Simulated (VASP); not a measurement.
VASP runs on Ga (alpha) share one base input (PBE GGA, plane waves, VASP's PBE PAW potentials (set 64)) and change the settings named in each case.

File POSCAR:
```
Ga
1
    2.2600000000    -3.8300000000     0.0000000000
    2.2600000000     3.8300000000     0.0000000000
    0.0000000000     0.0000000000     4.5300000000
Ga
4
Direct
  0.1549000000   0.8451000000   0.9190000000
  0.3451000000   0.6549000000   0.4190000000
  0.6549000000   0.3451000000   0.5810000000
  0.8451000000   0.1549000000   0.0810000000
```

### INCAR
```
ALGO = Normal
EDIFF = 1E-7
ENCUT = 550
GGA = PE
ISIF = 2
ISMEAR = 1
LASPH = .True.
LCHARG = .False.
LMAXMIX = 4
LREAL = .False.
LWAVE = .False.
NELM = 100
PREC = Accurate
SIGMA = 0.1
SYSTEM = Ga
```

### KPOINTS
```
K-points
0
gamma
7 7 6
```

POTCAR, in this order: Ga_d (PBE.64 set). Program: vasp_std.

```
change                                    E (eV/atom)  P (GPa)  largest force (eV/Å)  electronic steps
----------------------------------------  -----------  -------  --------------------  ----------------
base run                                      -2.8989     1.92                 0.107                14
NBANDS = 27, NEDOS = 601 (not converged)      -2.8940     1.95                 0.096               100
NBANDS = 28, NEDOS = 601                      -2.8989     1.91                 0.107                15
NBANDS = 30, NEDOS = 601                      -2.8989     1.92                 0.107                14
NBANDS = 34, NEDOS = 601                      -2.8989     1.92                 0.107                14
NBANDS = 42, NEDOS = 601                      -2.8989     1.93                 0.107                13
NBANDS = 58, NEDOS = 601                      -2.8989     1.95                 0.107                13
NBANDS = 90, NEDOS = 601                      -2.8989     1.90                 0.107                12
NBANDS = 154, NEDOS = 601                     -2.8989     1.89                 0.107                12
```

The compound is Ga in the alpha structure. The cell was not relaxed at this level.
